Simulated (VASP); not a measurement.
# Li2GeS3 in VASP: further runs, part 2 of 3

VASP 6.6.1. The steps go on from the part before.

## 3. Single point, PBE+D3(BJ)

Input file INCAR:

```
SYSTEM = Li2GeS3
PREC = Accurate
ENCUT = 520
EDIFF = 1E-6
ISMEAR = -1
SIGMA = 0.112
LREAL = Auto
LASPH = .True.
NELM = 80
ALGO = Normal
ISIF = 2
LWAVE = .False.
LCHARG = .True.
GGA = PE
IVDW = 12
LELF = .True.
LVHAR = .True.
NBANDS = 94
ISYM = 0
```

Input file KPOINTS:

```
Automatic mesh
0
Gamma
  1 1 1
  0.25 0.25 0.25
```

Input file POSCAR:

```
Li2GeS3
1.0
    8.1492130000      0.2608840000     -0.3825630000
    0.2608840000      8.1074400000     -0.0781450000
   -0.3825630000     -0.0781450000      8.2274370000
Ge S Li
4 12 8
Direct
    0.4330996279      0.4755009986      0.4619179604
    0.1693089021      0.3302631292      0.2734338450
    0.8489708670      0.4021022489      0.2797590698
    0.3583097803      0.3905133133      0.8669850316
    0.6885823674      0.3804108134      0.0652244848
    0.1811612735      0.3107697782      0.6078624126
    0.9366284898      0.6652289623      0.2838477794
    0.8183893389      0.0124061849      0.7432987894
    0.0629978830      0.3937317397      0.9552190829
    0.5649868886      0.0500350735      0.7510575979
    0.1747888125      0.6315171341      0.2268331728
    0.6759890602      0.3662431244      0.5494514843
    0.1727760279      0.0423545998      0.5180226255
    0.8830495514      0.8841689326      0.9721808221
    0.5977002137      0.8916098568      0.2927102133
    0.3214658688      0.6146855506      0.7245955878
    0.5407756979      0.7322526684      0.0797786307
    0.7380086933      0.7847152893      0.5060309056
    0.1012085380      0.7095317247      0.9062073643
    0.9098333050     -0.0010824654      0.3247543517
    0.6439728396      0.1018072284      0.1001370059
    0.4578051546     -0.0392711093      0.5067231110
    0.7934896896      0.2684199936      0.8383742685
    1.1142980384      0.1537176011      0.8618306603
```

Potentials or basis: VASP PAW PBE potentials, release 64 (Ge_d, S, Li_sv).

Started as:

```sh
> cat potpaw_PBE.64/Ge_d/POTCAR potpaw_PBE.64/S/POTCAR potpaw_PBE.64/Li_sv/POTCAR > POTCAR
> mpirun -np 1 vasp_std > vasp.out
```

OUTCAR:

```text
SYSTEM = Li2GeS3
   PREC = Accurate
   ENCUT = 520
   EDIFF = 1E-6
   ISMEAR = -1
   LREAL = Auto
   LASPH = .True.
   NELM = 80
   ISIF = 2
   GGA = PE
   IVDW = 12
   ISYM = 0
 IVDW          = 12

 ion  position               nearest neighbor table
   1  0.433  0.476  0.462-  12 2.18  16 2.63   2 2.84
   2  0.169  0.330  0.273-  11 2.49   3 2.65   9 2.73   6 2.75   1 2.84
   3  0.849  0.402  0.280-   5 2.11   7 2.29   2 2.65  12 2.77
   4  0.358  0.391  0.867-  16 2.17   6 2.56   9 2.58
   5  0.689  0.380  0.065-   3 2.11  23 2.28  21 2.34
   6  0.181  0.311  0.608-  13 2.29   4 2.56  24 2.59   2 2.75
   7  0.937  0.665  0.284-  11 2.04   3 2.29  18 2.68
   8  0.818  0.012  0.743-  10 2.08  14 2.18  23 2.21
   9  0.063  0.394  0.955-  24 2.11  23 2.58   4 2.58  19 2.64   2 2.73
  10  0.565  0.050  0.751-   8 2.08  22 2.24  23 2.69
  11  0.175  0.632  0.227-   7 2.04   2 2.49
  12  0.676  0.366  0.549-   1 2.18  23 2.60   3 2.77
  13  0.173  0.042  0.518-   6 2.29  22 2.39  20 2.59
  14  0.883  0.884  0.972-   8 2.18  19 2.30
  15  0.598  0.892  0.293-  18 2.17  17 2.19  22 2.23  21 2.42
  16  0.321  0.615  0.725-   4 2.17  19 2.52   1 2.63
  17  0.541  0.732  0.080-  15 2.19
  18  0.738  0.785  0.506-  15 2.17   7 2.68
  19  0.101  0.710  0.906-  14 2.30  16 2.52   9 2.64
  20  0.910  0.999  0.325-  13 2.59
  21  0.644  0.102  0.100-   5 2.34  15 2.42
  22  0.458  0.961  0.507-  15 2.23  10 2.24  13 2.39
  23  0.793  0.268  0.838-   8 2.21   5 2.28   9 2.58  12 2.60  10 2.69
  24  0.114  0.154  0.862-   9 2.11   6 2.59

IMPORTANT INFORMATION: All symmetrisations will be switched off!
NOSYMM: (Re-)initialisation of all symmetry stuff for point group C_1.

----------------------------------------------------------------------------------------

                                     Primitive cell

  volume of cell :     541.7999

  direct lattice vectors                    reciprocal lattice vectors
     8.149213000  0.260884000 -0.382563000     0.123103270 -0.003906444  0.005687006
     0.260884000  8.107440000 -0.078145000    -0.003906444  0.123478753  0.000991170
    -0.382563000 -0.078145000  8.227437000     0.005687006  0.000991170  0.121818386
[... 131 lines left out ...]
   AEXX    =    0.0000 exact exchange contribution
   IVDW    =    12    specifies the selected vdW correction
   LEPSILON=     F    determine dielectric tensor
   LRPA    =     F    only Hartree local field effects (RPA)
 non-spin polarized calculation
  energy-cutoff  :      520.00
  volume of cell :      541.80
 maximum number of plane-waves:     14581
 NGX is ok and might be reduce to    60
   NGX = 31   NGY = 31   NGZ = 31

 number of electron     151.9999987 magnetization

 Free energy of the ion-electron system (eV)
  ---------------------------------------------------
  ext. energy  EPLUGINS =         0.00000000
  ---------------------------------------------------
  free energy    TOTEN  =       -93.24603442 eV

  energy without entropy =      -93.22041420  energy(sigma->0) =      -93.23322431

 E-fermi :   2.7447     XC(G=0):  -8.0915

 val. band max:        2.2160855605   @ k =   0.2500   0.2500   0.2500
 cond. band min:       3.2651993235   @ k =   0.2500   0.2500   0.2500
 fundamental gap:      1.0491137630
 Fermi energy:         2.7446798049

 k-point     1 :       0.2500    0.2500    0.2500
  band No.  band energies     occupation
      1     -44.2925      2.00000
      2     -44.2141      2.00000
      3     -44.0272      2.00000
      4     -43.9050      2.00000
      5     -43.5114      2.00000
      6     -43.5087      2.00000
[... 80 lines left out ...]
     87       5.7310      0.00000
     88       5.8874      0.00000
 [bands above 88 left out]

------------------------ aborting loop because EDIFF is reached ----------------------------------------

 Edisp (eV)   -5.30157

 E8    (eV) :    -2.0706

  FORCE on cell =-STRESS in cart. coord.  units (eV):
  Direction    XX          YY          ZZ          XY          YZ          ZX
  --------------------------------------------------------------------------------------
  -------------------------------------------------------------------------------------
  Total       4.65394     1.25063    -4.88473    -5.43155     0.91901     5.02064
  in kB      13.76235     3.69830   -14.44482   -16.06184     2.71763    14.84671
  external pressure =        1.01 kB  Pullay stress =        0.00 kB

 VOLUME and BASIS-vectors are now :
 -----------------------------------------------------------------------------
  energy-cutoff  :      520.00
  volume of cell :      541.80
      direct lattice vectors                 reciprocal lattice vectors
     8.149213000  0.260884000 -0.382563000     0.123103270 -0.003906444  0.005687006
     0.260884000  8.107440000 -0.078145000    -0.003906444  0.123478753  0.000991170
    -0.382563000 -0.078145000  8.227437000     0.005687006  0.000991170  0.121818386

 POSITION                                       TOTAL-FORCE (eV/Angst)
 -----------------------------------------------------------------------------------
      3.47676      3.93199      3.59755        -0.360885      0.169269     -0.046924
      1.36129      2.70039      2.15908         0.459835     -0.232812     -0.831812
      6.91632      3.45964      1.94549         1.048116     -0.424340      1.739751
      2.69015      3.19179      6.96547        -0.385353     -1.587761      0.426392
      5.68570      3.25870      0.24348        -2.098351      0.282540     -0.483566
      1.32485      2.51931      4.90756         0.242218     -1.447461     -0.889283
[... 16 lines left out ...]
      6.21561      2.31769      6.57314         0.113789      0.939522     -0.301553
      0.64184      1.20873      7.03492         0.105559     -1.182018     -0.612698
 -----------------------------------------------------------------------------------
    total drift:                               -0.006825      0.014712     -0.009250

  FREE ENERGIE OF THE ION-ELECTRON SYSTEM (eV)
  ---------------------------------------------------
  free  energy   TOTEN  =       -98.5476080219 eV

  energy  without entropy=      -98.5219878036  energy(sigma->0) =      -98.53479791
```

OSZICAR:

```text
N       E                     dE             d eps       ncg     rms          rms(c)
DAV:   1     0.189239089500E+04    0.18924E+04   -0.62764E+04   234   0.234E+03
DAV:   2     0.337056484446E+03   -0.15553E+04   -0.14849E+04   188   0.750E+02
DAV:   3    -0.427717754943E+02   -0.37983E+03   -0.36418E+03   234   0.215E+02
[... 11 lines left out ...]
DAV:  15    -0.932460165607E+02   -0.61927E-04   -0.57883E-05   208   0.207E-02    0.130E-02
DAV:  16    -0.932460294514E+02   -0.12891E-04   -0.15258E-05   208   0.127E-02    0.819E-03
DAV:  17    -0.932460330265E+02   -0.35751E-05   -0.39002E-06   168   0.641E-03    0.408E-03
DAV:  18    -0.932460342142E+02   -0.11877E-05   -0.13405E-06   168   0.483E-03    0.258E-03
DAV:  19    -0.932460344232E+02   -0.20899E-06   -0.34503E-07   120   0.365E-03
   1 F= -.98547608E+02 E0= -.98534798E+02  d E =-.256202E-01
```

stdout:

```text
POSCAR found type information on POSCAR GeS Li
 POSCAR found :  3 types and      24 ions
 scaLAPACK will be used
 LDA part: xc-table for (Slater+PW92), standard interpolation
 POSCAR, INCAR and KPOINTS ok, starting setup
 FFT: planning ... GRIDC
 FFT: planning ... GRID_SOFT
 FFT: planning ... GRID
 WAVECAR not read
 entering main loop
```

Run time: 73 s. Hardware: 1 thread of Intel Xeon 6975P-C (Granite Rapids), shared host; peak memory 0.53 GiB.

Results:

| Quantity | Value |
| --- | --- |
| Free energy | -98.5476 eV |
| Largest force | 2.172 eV/Å |
| Dispersion energy per atom | -0.221 eV |

Forces in eV/Å, atoms in the order of the input:
```
Ge  -0.361  0.169 -0.047
Ge   0.460 -0.233 -0.832
Ge   1.048 -0.424  1.740
Ge  -0.385 -1.588  0.426
S   -2.098  0.283 -0.484
S    0.242 -1.447 -0.889
S   -0.908  1.622 -0.148
S    0.169 -1.320  0.193
S   -0.173  0.279  0.583
S    0.010  0.032  0.694
S    0.714  0.371  0.772
S    1.482  0.165 -0.440
S   -0.511  1.278  0.487
S    0.001  0.661 -0.324
S    0.138  0.724 -0.128
S    0.100  1.719 -0.502
Li   0.280 -0.484 -0.524
Li   0.574 -0.444  0.654
Li   0.008 -0.687  0.070
Li   0.082 -0.282  0.047
Li  -0.333 -0.446 -0.198
Li  -0.758  0.295 -0.236
Li   0.114  0.940 -0.302
Li   0.106 -1.182 -0.613
```

Levels at points of the mesh, in eV from the Fermi level:
| k point | band 74 | band 75 | band 76 | band 77 | band 78 | band 79 |
| --- | --- | --- | --- | --- | --- | --- |
| (0.25, 0.25, 0.25) | -0.97 | -0.81 | -0.53 | 0.52 | 0.94 | 1.25 |

Caveat: the k points lie up to 0.78 Å⁻¹ apart; the cutoff is under 1.25 times the usual one of these potentials, so pressure, stress and relaxed cells hold a basis-set (Pulay) error; the atoms stand as in a frame of molecular dynamics.

## 4. Single point, PBE+D3(BJ)

Input file INCAR:

```
SYSTEM = Li2GeS3
  PREC = Accurate
  ENCUT = 520
  EDIFF = 1E-6
  ISMEAR = -1
  SIGMA = 0.062
  LREAL = Auto
  LASPH = .TRUE.
  NELM = 80
  ALGO = Normal
  ISIF = 2
  LWAVE = .FALSE.
  LCHARG = .FALSE.
  GGA = PE
  IVDW = 12
  NBANDS = 94
  ISYM = 0
```

KPOINTS is that of step 3.

Input file POSCAR:

```
Li2GeS3
1.0
    8.1492130000      0.2608840000     -0.3825630000
    0.2608840000      8.1074400000     -0.0781450000
   -0.3825630000     -0.0781450000      8.2274370000
Ge S Li
4 12 8
Direct
    0.4105400010      0.4759295239      0.4429762181
    0.1739540049      0.3081681762      0.2627655694
    0.8555082019      0.3868176690      0.2925899829
    0.3405469936      0.3982783306      0.8743224822
    0.6491763022      0.3865713900      0.0677594316
    0.1675542832      0.3201705149      0.5861855635
    0.9402463004      0.6681485651      0.2943453611
    0.8105981674     -0.0040177307      0.7550781490
    0.0528633387      0.3784529301      0.9526089062
    0.5532707996      0.0231097322      0.7860549825
    0.1999162078      0.6271970677      0.2554806386
    0.7005346663      0.3833286555      0.5258859911
    0.1242321570      0.0820421639      0.5128300358
    0.8855340699      0.8676195345      0.9615457036
    0.5996937693      0.9047538219      0.3155011257
    0.2933748367      0.6402192005      0.7227148974
    0.6194334708      0.6871088630      0.0932134089
    0.7591594627      0.7529847558      0.5604745822
    0.1026162581      0.6566046192      0.9606819902
    0.9018776775      0.9513836664      0.2777714258
    0.5956423207      0.0944200769      0.0820226481
    0.4150960870      1.0048167279      0.4913335474
    0.7916045368      0.3529370289      0.7742113213
    0.0778298215      0.0706313538      0.8437522277
```

Started as:

```sh
> cat potpaw_PBE.64/Ge_d/POTCAR potpaw_PBE.64/S/POTCAR potpaw_PBE.64/Li_sv/POTCAR > POTCAR
> mpirun -np 1 vasp_std > vasp.out
```

Run time: 73 s. Hardware: 1 thread of Intel Xeon 6975P-C (Granite Rapids), shared host; peak memory 0.52 GiB.

It converged, with:

- Free energy: -100.4685 eV
- Largest force: 1.631 eV/Å
- Dispersion energy per atom: -0.220 eV

Forces in eV/Å, atoms in the order of the input:
```
Ge   0.177  0.155  0.785
Ge  -0.289  0.146 -0.575
Ge  -0.405  0.305  0.009
Ge  -0.344 -0.312 -0.960
S    0.096  0.113  0.602
S    0.177  0.695 -0.002
S   -0.006 -0.031 -0.081
S   -1.477  0.056 -0.689
S    0.303 -0.919  0.289
S    0.243  0.174 -0.437
S   -0.689  0.304  0.188
S    0.411  0.520 -1.137
S   -0.049 -1.008  0.021
S    0.750 -0.291  0.917
S    0.509 -0.342 -0.379
S    0.474 -0.364 -0.059
Li   0.164  0.317  0.175
Li  -0.198  0.139 -0.389
Li  -0.050  0.108 -0.203
Li  -0.402  0.290  0.104
Li  -0.042 -0.145  0.073
Li   0.085 -0.052  0.318
Li   0.371 -0.275  1.392
Li   0.191  0.417  0.038
```

Levels at points of the mesh, in eV from the Fermi level:
```tsv
k point	band 74	band 75	band 76	band 77	band 78	band 79
(0.25, 0.25, 0.25)	-1.07	-0.73	-0.56	0.56	0.88	1.38
```

Caveat: the k points lie up to 0.78 Å⁻¹ apart; the cutoff is under 1.25 times the usual one of these potentials, so pressure, stress and relaxed cells hold a basis-set (Pulay) error; the atoms stand as in a frame of molecular dynamics.

[end of part 2 of 3]
